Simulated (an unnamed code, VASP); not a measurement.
Two plane-wave programs on CsTlH2

Contents of INCAR:

```
ALGO = Normal
EDIFF = 1E-7
EDIFFG = -0.01
ENCUT = 600
GGA = PE
IBRION = 2
ISIF = 3
ISMEAR = 0
LASPH = True
LCHARG = False
LREAL = False
LWAVE = False
NELM = 100
NSW = 100
PREC = Accurate
SIGMA = 0.1
```

KPOINTS

```
k-points
0
Gamma
  8 8 10
```

POSCAR

```
CsTlH2
1.0
    5.4450000000      0.0000000000      0.0000000000
    0.0000000000      5.4450000000      0.0000000000
    0.0000000000      0.0000000000      4.5102633000
Cs Tl H
1 1 2
Direct
    0.5000000000      0.5000000000      0.5000000000
    0.0000000000      0.0000000000      0.0000000000
    0.5000000000      0.0000000000      0.0000000000
    0.0000000000      0.5000000000      0.0000000000
```

Input for the unnamed code:

```yaml
crystal:
  lattice:
    - [5.445, 0.0, 0.0]
    - [0.0, 5.445, 0.0]
    - [0.0, 0.0, 4.5102633]
  atoms:
    - { symbol: Cs, position: [0.5, 0.5, 0.5] }
    - { symbol: Tl, position: [0.0, 0.0, 0.0] }
    - { symbol: H, position: [0.5, 0.0, 0.0] }
    - { symbol: H, position: [0.0, 0.5, 0.0] }
basis:
  ecutwfc: 420
kpoints:
  mp_grid: { grid: [8, 8, 10] }
hamiltonian:
  xc: pbe
scf:
  occupations: { method: gaussian, width: 0.1 }
output:
  forces: true
  stress: true
  eigenvalues: true
  write_density: true
  write_potential: true
  elf: true
  volumetric_format: npy
relax:
  adjacent_minimum: "off"
  f_tol: 0.01
  max_steps: 80
  cell: { stress_tol: 0.05 }
```

Alike in both runs: task relaxation of cell and atoms; functional PBE; k mesh 8 × 8 × 10; occupations gaussian, width 0.1 eV; no spin polarisation.

```csv
,VASP,unnamed code
version,VASP 6.6.1,unnamed code
potentials or method,"VASP PAW PBE potentials, release 64 (Cs_sv, Tl_d, H)","scalar-relativistic, plane waves, PAW"
plane-wave cutoff (eV),600,420
valence electrons in the cell,24,24
```

VASP gave:

- gap on the k mesh at the Fermi level, each at its own relaxed structure (eV): none
- relaxed volume (Å³/atom): 23.21
- relaxed cell length with the largest relative difference (Å): 4.844
- energy change over the relaxation (meV/atom): -88

Problem. What did the unnamed code give for the same quantities?

Solution. gap on the k mesh at the Fermi level, each at its own relaxed structure (eV): none; relaxed volume (Å³/atom): 23.10; relaxed cell length with the largest relative difference (Å): 4.835; energy change over the relaxation (meV/atom): -90.

A gap of «none» marks a metal or a gap that the smearing closes.

Caveats: the volume moved by over 15 % (VASP). The runs have no spin-orbit coupling, so splittings on Cs, Tl are missing.

Run times:

|  | unnamed code | VASP |
| --- | --- | --- |
| wall time | 80 s | not given |
| run on | 1 thread | 1 core |
| processor | Arm Neoverse V1 | Intel Xeon 6975P-C (Granite Rapids) |
| launch command | `dft run input.yaml --threads 1 --pin off --max-ram 2048MiB --backend cpu --events-out ev --progress --plain --runs-dir out` | `mpirun -np 1 vasp_std > vasp.out` |

Each run was timed once on a host shared with other jobs, which can slow it. The unnamed code's time covers its whole relaxation, of 6 steps. The unnamed code was a development build.
